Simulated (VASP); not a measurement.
OSZICAR of a VASP run on a free Ca atom, restarted from an earlier WAVECAR:

**OSZICAR**
```
       N       E                     dE             d eps       ncg     rms           ort
SDA:   1    -0.289862164520E-01   -0.28986E-01    0.00000E+00     9   0.888E-07   0.000E+00
CGA:   2    -0.289862610168E-01   -0.44565E-07   -0.49964E-07     9   0.173E-07  -0.161E-07
   1 F= -.28986261E-01 E0= -.28986261E-01  d E =-.857480E-94  mag=     0.0000
```

**Question.** Which electronic solver shows in the log?

**Answer.** It is steepest descent (the opening step of the all-band solvers) and then all-band conjugate gradients (ALGO = All or Conjugate). The INCAR had ALGO = All.

**Question.** How was spin treated?

**Answer.** Collinear spin (ISPIN = 2): the summary line carries one mag value, 0.00 μB in the cell.

**Question.** Can the final energy be trusted as converged?

**Answer.** Self-consistency was reached. It stopped with EDIFF = 1E-6, NELM = 200 (PBE GGA, plane waves, VASP's PBE PAW potentials (set 64)).

The cell is a free atom in a box. The total moment is held at zero (NUPDOWN = 0), which fits calcium's ground state, a closed-shell 4s² singlet.
